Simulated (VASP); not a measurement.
## SiPbO3 in VASP 6.6.1, single-point calculation

INCAR

```
IBRION = -1
EDIFF = 1E-7
ENCUT = 520
GGA = CA
NSW = 0
ISIF = 2
NBANDS = 26
LASPH = .TRUE.
NELM = 120
LREAL = .FALSE.
ISYM = 0
PREC = Accurate
ISMEAR = 0
LWAVE = .FALSE.
LCHARG = .FALSE.
SIGMA = 0.01
```

KPOINTS

```
KPOINTS created by Atomic Simulation Environment
0
Gamma
4 4 4
0 0 0
```

POSCAR

```
Pb Si O
 1.0000000000000000
     3.7101437655615772   -0.0000000000000000    0.0000000000000000
    -0.0000000000000000    3.7101437655615772   -0.0000000000000000
     0.0000000000000000   -0.0000000000000000    3.7101437655615772
 Pb  Si  O
   1   1   3
Cartesian
 -0.0000000000000000  0.0000000000000000  0.0000000000000000
  1.8550718827807886  1.8550718827807886  1.8550718827807886
  1.8550718827807886  1.8550718827807886 -0.0000000000000000
  1.8550718827807886 -0.0000000000000000  1.8550718827807886
 -0.0000000000000000  1.8550718827807886  1.8550718827807886
```

The recommended LDA PAW datasets give the neutral cell 36 valence electrons.

Command

```
mpirun -np 1 vasp_std
```

Task: Predict the outcome of this run.

Result: It converged. Results: gap between bands v and c on the k mesh 1.53 eV; least direct gap on the k mesh 3.07 eV; pressure -6.1 GPa. Band v is the last that the valence electrons fill when counted band by band, and c is the next.

OSZICAR

```
N       E                     dE             d eps       ncg     rms          rms(c)
DAV:   1     0.356694949002E+03    0.35669E+03   -0.18225E+04  1888   0.162E+03
DAV:   2    -0.792612453137E+01   -0.36462E+03   -0.34307E+03  2052   0.431E+02
DAV:   3    -0.405448035260E+02   -0.32619E+02   -0.32113E+02  2344   0.137E+02
DAV:   4    -0.414376324014E+02   -0.89283E+00   -0.88984E+00  2408   0.228E+01
DAV:   5    -0.414607915913E+02   -0.23159E-01   -0.23151E-01  2508   0.380E+00    0.135E+01
DAV:   6    -0.372387613443E+02    0.42220E+01   -0.13460E+01  2718   0.305E+01    0.535E+00
DAV:   7    -0.372221775940E+02    0.16584E-01   -0.78769E-01  2034   0.531E+00    0.238E+00
DAV:   8    -0.371785258633E+02    0.43652E-01   -0.82067E-02  2336   0.250E+00    0.588E-01
DAV:   9    -0.371726053607E+02    0.59205E-02   -0.10325E-02  3096   0.113E+00    0.220E-01
DAV:  10    -0.371726126223E+02   -0.72616E-05   -0.13646E-03  2036   0.262E-01    0.771E-02
DAV:  11    -0.371726210823E+02   -0.84601E-05   -0.10405E-04  2672   0.911E-02    0.139E-02
DAV:  12    -0.371726209000E+02    0.18228E-06   -0.34896E-06  2084   0.147E-02    0.501E-03
DAV:  13    -0.371726208022E+02    0.97857E-07   -0.40923E-07  2376   0.736E-03
   1 F= -.37172621E+02 E0= -.37172621E+02  d E =-.196808E-85
```

On sound settings LDA gives a gap of 1.53 eV on its mesh and a pressure of -6.1 GPa for the intended cell.

Cost: the VASP run behind this (5 atoms in its input) took 22 s of wall time on one MPI rank of Intel Xeon Platinum 8488C. The host was shared with other jobs, which can slow a run.
